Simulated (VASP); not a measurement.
VASP input:

**POSCAR**
```
Dy
1
    1.8309000000    -3.1712120000     0.0000000000
    1.8309000000     3.1712120000     0.0000000000
    0.0000000000     0.0000000000     5.7630000000
Dy
2
Direct
  0.3582203472   0.7073211897   0.2500000000
  0.6666670000   0.3333330000   0.7500000000
```

**INCAR**
```
SYSTEM = Dy
PREC = Accurate
ENCUT = 400
EDIFF = 1E-6
NELM = 100
ALGO = Normal
LREAL = .FALSE.
LASPH = .TRUE.
ISMEAR = 1
SIGMA = 0.1
GGA = PE
LMAXMIX = 6
LWAVE = .FALSE.
LCHARG = .FALSE.
ISIF = 2
IBRION = 2
NSW = 0
EDIFFG = -0.01
```

### KPOINTS
```
Automatic mesh
0
Gamma
9 9 5
0 0 0
```

POTCAR, in this order: Dy_3 (PBE.64 set). Program: vasp_std.

Output of the run:

### standard output
```
 POSCAR found type information on POSCAR Dy
 POSCAR found :  1 types and       2 ions
 Reading from existing POTCAR
 Reading from existing POTCAR
 LDA part: xc-table for (Slater+PW92), standard interpolation
 POSCAR, INCAR and KPOINTS ok, starting setup
 WAVECAR not read
 entering main loop
       N       E                     dE             d eps       ncg     rms          rms(c)
DAV:   1     0.412051071101E+02    0.41205E+02   -0.77951E+03  3198   0.102E+03
DAV:   2    -0.619245111156E+01   -0.47398E+02   -0.46439E+02  3268   0.271E+02
DAV:   3    -0.892726233500E+01   -0.27348E+01   -0.25593E+01  4508   0.357E+01
DAV:   4    -0.902871623833E+01   -0.10145E+00   -0.98590E-01  4194   0.757E+00
DAV:   5    -0.903215234560E+01   -0.34361E-02   -0.34242E-02  4650   0.955E-01    0.230E+01
DAV:   6    -0.902904249672E+01    0.31098E-02   -0.25939E-02  4937   0.147E+00    0.137E+01
DAV:   7    -0.903562383724E+01   -0.65813E-02   -0.47633E-02  4827   0.201E+00    0.232E-01
DAV:   8    -0.903529115494E+01    0.33268E-03   -0.26831E-03  4103   0.434E-01    0.593E-02
DAV:   9    -0.903530870865E+01   -0.17554E-04   -0.22128E-04  4028   0.135E-01    0.328E-02
DAV:  10    -0.903530199435E+01    0.67143E-05   -0.36625E-05  4284   0.480E-02    0.404E-02
DAV:  11    -0.903530301006E+01   -0.10157E-05   -0.43712E-06  3843   0.172E-02    0.110E-03
DAV:  12    -0.903530324008E+01   -0.23002E-06   -0.30106E-07  2384   0.584E-03
   1 F= -.90353032E+01 E0= -.90350561E+01  d E =-.741390E-03
```

### OUTCAR
```
------------------------ aborting loop because EDIFF is reached ----------------------------------------
  FORCE on cell =-STRESS in cart. coord.  units (eV):
  Direction    XX          YY          ZZ          XY          YZ          ZX
  --------------------------------------------------------------------------------------
  Total       -0.6517421     -0.7852150     -0.9104871      0.1550695      0.0000000      0.0000000
  in kB      -15.6033505    -18.7988232    -21.7979613      3.7125166      0.0000000      0.0000000
  external PRESSURE =     -18.7333783 kB  Pullay stress =       0.0000000 kB
  volume of cell :       66.92
      direct lattice vectors                 reciprocal lattice vectors
     1.830900000 -3.171212000  0.000000000     0.273089737 -0.157668425  0.000000000
     1.830900000  3.171212000  0.000000000     0.273089737  0.157668425  0.000000000
     0.000000000  0.000000000  5.763000000     0.000000000  0.000000000  0.173520736
 POSITION                                       TOTAL-FORCE (eV/Angst)
 -----------------------------------------------------------------------------------
      1.95090      1.10707      1.44075        -0.169090     -0.076104      0.000000
      1.83090     -1.05707      4.32225         0.169090      0.076104      0.000000
 -----------------------------------------------------------------------------------
    total drift:                                0.000001     -0.000001      0.000000
  FREE ENERGIE OF THE ION-ELECTRON SYSTEM (eV)
  ---------------------------------------------------
  free  energy   TOTEN  =        -9.0353032401 eV

  energy  without entropy=       -9.0345618503  energy(sigma->0) =       -9.03505611
```
(Selected blocks of OUTCAR.)

**Question.** The run ends quietly. Is anything wrong with it?

**Answer.** The cause: NSW = 0, so the ions never move. The run ends without an error. Against the sound run, the energy per atom (σ→0) rises by 0.006 eV/atom; the pressure rises by 0.03 GPa; the largest force rises by 0.180 eV/Å. To mend it, set NSW = 40.

The mended run (PBE GGA, plane waves, VASP's PBE PAW potentials (set 64)) converges, and its OSZICAR ends with
```
   5 F= -.90473979E+01 E0= -.90478095E+01  d E =-.120947E-01
```

The compound is Dy in the hcp structure. The cell was not relaxed at this level, atoms are displaced from their ideal sites. The 4f electrons are frozen in the core of the lanthanide potential, so 4f levels, which can set the real gap, and their magnetism are missing.
